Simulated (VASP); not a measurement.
These are optB88-vdW, VASP's PBE PAW potentials (set 64) (plane waves; VASP) values and carry that method's errors.

Input for VASP

KPOINTS:
```
Automatic mesh
0
Gamma
5 5 7
0 0 0
```

### INCAR
```
SYSTEM = ZnF2
PREC = Accurate; ENCUT = 520; LREAL = F
LASPH = T
EDIFF = 1E-7; NELM = 100; ALGO = Normal
LMAXMIX = 4
ISMEAR = 0; SIGMA = 0.05
GGA = BO; LUSE_VDW = T; AGGAC = 0.0
PARAM1 = 0.1833333333; PARAM2 = 0.22
IBRION = 2; NSW = 30; ISIF = 4
EDIFFG = -0.01
LWAVE = F; LCHARG = F
```

POSCAR:
```
ZnF2
1
    4.6498016458     0.0000000000     0.0000000000
    0.0000000000     4.6498016458     0.0000000000
    0.0000000000     0.0000000000     3.1056279152
Zn F
2 4
Direct
  0.0000000000   0.0000000000   0.0000000000
  0.5000000000   0.5000000000   0.5000000000
  0.3029361458   0.3029361458   0.0000000000
  0.8029361458   0.1970638542   0.5000000000
  0.1970638542   0.8029361458   0.5000000000
  0.6970638542   0.6970638542   0.0000000000
```

POTCAR, in this order: Zn F (PBE.64 set). Program: vasp_std.

The resulting files:

OUTCAR:
```
 ion  position               nearest neighbor table
   1  0.000  0.000  0.000-   3 1.99   6 1.99   5 2.02   4 2.02   4 2.02   5 2.02
   2  0.500  0.500  0.500-   4 1.99   5 1.99   3 2.02   6 2.02   3 2.02   6 2.02
   3  0.303  0.303  0.000-   1 1.99   2 2.02   2 2.02
   4  0.803  0.197  0.500-   2 1.99   1 2.02   1 2.02
   5  0.197  0.803  0.500-   2 1.99   1 2.02   1 2.02
   6  0.697  0.697  0.000-   1 1.99   2 2.02   2 2.02
  LATTYP: Found a simple tetragonal cell.
 ALAT       =     4.6498016458
 C/A-ratio  =     0.6679054617
 Subroutine PRICEL returns:
 Original cell was already a primitive cell.
 Subroutine GETGRP returns: Found 16 space group operations
The static configuration has the point symmetry D_2h.
 The point group associated with its full space group is D_4h.
The dynamic configuration has the point symmetry D_2h.
 Subroutine INISYM returns: Found 16 space group operations
 Subroutine IBZKPT returns following result:
 Found     24 irreducible k-points:

 Following reciprocal coordinates:
            Coordinates               Weight
  0.000000  0.000000  0.000000      1.000000
  0.200000  0.000000  0.000000      4.000000
  0.400000  0.000000  0.000000      4.000000
...
```

File OSZICAR:
```
       N       E                     dE             d eps       ncg     rms          rms(c)
DAV:   1     0.618966958190E+03    0.61897E+03   -0.27979E+04  1504   0.233E+03
DAV:   2     0.552878075833E+02   -0.56368E+03   -0.53984E+03  1650   0.548E+02
DAV:   3    -0.111462248234E+02   -0.66434E+02   -0.66075E+02  1740   0.197E+02
DAV:   4    -0.125870822164E+02   -0.14409E+01   -0.14399E+01  1691   0.316E+01
DAV:   5    -0.126000913260E+02   -0.13009E-01   -0.13006E-01  1740   0.291E+00    0.161E+01
DAV:   6    -0.950531048029E+01    0.30948E+01   -0.95188E+00  2435   0.472E+01    0.966E+00
DAV:   7    -0.963462071915E+01   -0.12931E+00   -0.23032E+00  1523   0.112E+01    0.585E+00
DAV:   8    -0.965607783784E+01   -0.21457E-01   -0.65282E-01  2346   0.175E+01    0.179E+00
DAV:   9    -0.959844942252E+01    0.57628E-01   -0.20548E-01  2571   0.141E+01    0.252E-01
DAV:  10    -0.960294733617E+01   -0.44979E-02   -0.55964E-02  2189   0.269E+00    0.236E-01
DAV:  11    -0.960231699024E+01    0.63035E-03   -0.45785E-03  2314   0.141E+00    0.755E-02
DAV:  12    -0.960243203253E+01   -0.11504E-03   -0.14844E-03  1544   0.285E-01    0.374E-02
DAV:  13    -0.960240244730E+01    0.29585E-04   -0.10170E-04  2067   0.127E-01    0.655E-03
DAV:  14    -0.960240303988E+01   -0.59257E-06   -0.63146E-06  2099   0.921E-02    0.696E-03
DAV:  15    -0.960240246408E+01    0.57580E-06   -0.52561E-06  2342   0.409E-02    0.198E-03
DAV:  16    -0.960240246304E+01    0.10459E-08   -0.62537E-07  1903   0.108E-02
   1 F= -.96024025E+01 E0= -.96024025E+01  d E =-.960240E+01
       N       E                     dE             d eps       ncg     rms          rms(c)
DAV:   1    -0.960914695389E+01   -0.67445E-02   -0.86431E-01  1488   0.719E+00    0.644E-01
DAV:   2    -0.960781832869E+01    0.13286E-02   -0.33544E-02  1796   0.173E+00    0.376E-01
DAV:   3    -0.960545886995E+01    0.23595E-02   -0.16804E-03  2243   0.589E-01    0.746E-02
DAV:   4    -0.960544145379E+01    0.17416E-04   -0.66345E-04  1626   0.207E-01    0.227E-02
DAV:   5    -0.960544216300E+01   -0.70920E-06   -0.52707E-05  1663   0.854E-02    0.787E-03
DAV:   6    -0.960544186461E+01    0.29839E-06   -0.77300E-06  1705   0.385E-02    0.367E-03
DAV:   7    -0.960544194917E+01   -0.84560E-07   -0.40901E-07  1602   0.100E-02
   2 F= -.96054419E+01 E0= -.96054419E+01  d E =-.303949E-02
       N       E                     dE             d eps       ncg     rms          rms(c)
DAV:   1    -0.960917668028E+01   -0.37348E-02   -0.65721E-01  1488   0.627E+00    0.561E-01
DAV:   2    -0.960817495448E+01    0.10017E-02   -0.25492E-02  1796   0.151E+00    0.327E-01
DAV:   3    -0.960638391971E+01    0.17910E-02   -0.12784E-03  2242   0.514E-01    0.648E-02
DAV:   4    -0.960637096295E+01    0.12957E-04   -0.50430E-04  1612   0.180E-01    0.197E-02
DAV:   5    -0.960637164326E+01   -0.68031E-06   -0.40539E-05  1643   0.772E-02    0.696E-03
DAV:   6    -0.960637137328E+01    0.26998E-06   -0.66434E-06  1726   0.386E-02    0.332E-03
DAV:   7    -0.960637142370E+01   -0.50423E-07   -0.36808E-07  1529   0.100E-02
   3 F= -.96063714E+01 E0= -.96063714E+01  d E =-.396896E-02
       N       E                     dE             d eps       ncg     rms          rms(c)
DAV:   1    -0.960639424514E+01   -0.22872E-04   -0.39579E-03  1488   0.487E-01    0.436E-02
DAV:   2    -0.960638795822E+01    0.62869E-05   -0.15258E-04  1796   0.117E-01    0.255E-02
DAV:   3    -0.960637711593E+01    0.10842E-04   -0.78738E-06  2242   0.406E-02    0.501E-03
DAV:   4    -0.960637704387E+01    0.72063E-07   -0.30518E-06  1618   0.142E-02    0.154E-03
DAV:   5    -0.960637704280E+01    0.10687E-08   -0.21295E-07  1250   0.660E-03
   4 F= -.96063770E+01 E0= -.96063770E+01  d E =-.397458E-02
       N       E                     dE             d eps       ncg     rms          rms(c)
DAV:   1    -0.960689419481E+01   -0.51715E-03   -0.82807E-02  1488   0.224E+00    0.173E-01
DAV:   2    -0.960679189624E+01    0.10230E-03   -0.23351E-03  1719   0.459E-01    0.103E-01
DAV:   3    -0.960662903802E+01    0.16286E-03   -0.90214E-05  2188   0.131E-01    0.205E-02
DAV:   4    -0.960662512839E+01    0.39096E-05   -0.26008E-05  1751   0.445E-02    0.524E-03
DAV:   5    -0.960662527594E+01   -0.14756E-06   -0.13218E-06  1709   0.199E-02    0.215E-03
DAV:   6    -0.960662533332E+01   -0.57383E-07   -0.21509E-07  1200   0.697E-03
   5 F= -.96066253E+01 E0= -.96066253E+01  d E =-.248291E-03
       N       E                     dE             d eps       ncg     rms          rms(c)
DAV:   1    -0.960754668746E+01   -0.92141E-03   -0.23186E-01  1488   0.374E+00    0.289E-01
DAV:   2    -0.960725956595E+01    0.28712E-03   -0.65335E-03  1719   0.766E-01    0.173E-01
DAV:   3    -0.960680294379E+01    0.45662E-03   -0.25202E-04  2196   0.218E-01    0.343E-02
DAV:   4    -0.960679209036E+01    0.10853E-04   -0.72186E-05  1746   0.749E-02    0.870E-03
DAV:   5    -0.960679257060E+01   -0.48024E-06   -0.36923E-06  1747   0.290E-02    0.325E-03
DAV:   6    -0.960679268047E+01   -0.10987E-06   -0.52256E-07  1562   0.111E-02    0.801E-04
DAV:   7    -0.960679269200E+01   -0.11526E-07   -0.37975E-08   793   0.269E-03
   6 F= -.96067927E+01 E0= -.96067927E+01  d E =-.415649E-03
```

### OUTCAR
```
------------------------ aborting loop because EDIFF is reached ----------------------------------------
  FORCE on cell =-STRESS in cart. coord.  units (eV):
  Direction    XX          YY          ZZ          XY          YZ          ZX
  --------------------------------------------------------------------------------------
  Total        3.2722933      3.2722933      3.2775997     -0.0000000      0.0000000      0.0000000
  in kB       78.0808486     78.0808486     78.2074672     -0.0000000      0.0000000      0.0000000
  external PRESSURE =      78.1230548 kB  Pullay stress =       0.0000000 kB
  volume of cell :       67.15
      direct lattice vectors                 reciprocal lattice vectors
     4.625653101 -0.000000000  0.000000000     0.216185688  0.000000000  0.000000000
    -0.000000000  4.625653101  0.000000000     0.000000000  0.216185688  0.000000000
     0.000000000  0.000000000  3.138138851     0.000000000  0.000000000  0.318660215
 POSITION                                       TOTAL-FORCE (eV/Angst)
 -----------------------------------------------------------------------------------
      0.00000      0.00000      0.00000         0.000000      0.000000     -0.000000
      2.31283      2.31283      1.56907         0.000000      0.000000     -0.000000
      1.39873      1.39873      3.13814         0.000254      0.000254     -0.000000
      3.71156      0.91409      1.56907         0.000254     -0.000254     -0.000000
      0.91409      3.71156      1.56907        -0.000254      0.000254     -0.000000
      3.22692      3.22692      0.00000        -0.000254     -0.000254      0.000000
 -----------------------------------------------------------------------------------
    total drift:                                0.000000      0.000000      0.000000
  FREE ENERGIE OF THE ION-ELECTRON SYSTEM (eV)
  ---------------------------------------------------
  free  energy   TOTEN  =        -9.6067926920 eV

  energy  without entropy=       -9.6067926920  energy(sigma->0) =       -9.60679269

 reached required accuracy - stopping structural energy minimisation
```
(Selected blocks of OUTCAR.)

File CONTCAR:
```
ZnF2
   1.00000000000000
     4.6256531011062894   -0.0000000000000000    0.0000000000000000
    -0.0000000000000000    4.6256531011062894    0.0000000000000000
     0.0000000000000000    0.0000000000000000    3.1381388514173558
  Zn              F
     2     4
Direct
     0.0000000000000000    0.0000000000000000    0.0000000000000000
     0.5000000000000000    0.5000000000000000    0.5000000000000000
     0.3023863796873190    0.3023863796873190    1.0000000000000000
     0.8023863796873191    0.1976136203126810    0.5000000000000000
     0.1976136203126810    0.8023863796873191    0.5000000000000000
     0.6976136203126809    0.6976136203126809    0.0000000000000000
```

**OUTCAR**
```
 val. band max:       -1.0634441822   @ k =   0.0000   0.0000   0.0000

 cond. band min:       2.5073432000   @ k =   0.0000   0.0000   0.0000


 Fermi energy:        -0.8332943087

 k-point     1 :       0.0000    0.0000    0.0000
  band No.  band energies     occupation
      1     -23.1181      2.00000
      2     -22.2640      2.00000
      3     -22.2640      2.00000
      4     -22.2219      2.00000
      5      -7.5912      2.00000
      6      -6.6808      2.00000
      7      -5.8853      2.00000
      8      -5.8582      2.00000
      9      -5.8582      2.00000
     10      -4.6753      2.00000
     11      -4.6753      2.00000
     12      -4.6179      2.00000
     13      -4.2607      2.00000
     14      -4.1778      2.00000
     15      -4.1392      2.00000
     16      -4.1392      2.00000
     17      -4.0922      2.00000
     18      -3.6178      2.00000
     19      -3.3024      2.00000
     20      -2.8074      2.00000
     21      -2.7856      2.00000
     22      -2.7856      2.00000
     23      -2.4435      2.00000
     24      -1.5264      2.00000
     25      -1.5264      2.00000
     26      -1.0634      2.00000
     27       2.5073      0.00000
     28       8.4123      0.00000
     29       8.5947      0.00000
     30       8.5947      0.00000
     31      12.5071      0.00000

 k-point     2 :       0.2000    0.0000    0.0000
  band No.  band energies     occupation
      1     -23.0504      2.00000
      2     -22.3964      2.00000
      3     -22.2506      2.00000
      4     -22.1806      2.00000
      5      -7.3870      2.00000
      6      -6.6110      2.00000
      7      -5.8490      2.00000
      8      -5.8405      2.00000
      9      -5.7623      2.00000
     10      -5.0561      2.00000
     11      -5.0310      2.00000
     12      -4.7050      2.00000
     13      -4.3226      2.00000
     14      -4.2832      2.00000
     15      -4.0509      2.00000
     16      -3.9378      2.00000
     17      -3.9262      2.00000
...
```

The compound is ZnF2 in the rutile structure. This cell is one point of a volume scan, at 0.94 of the reference volume. Symmetry was kept, so distortions that lower it aren't found.
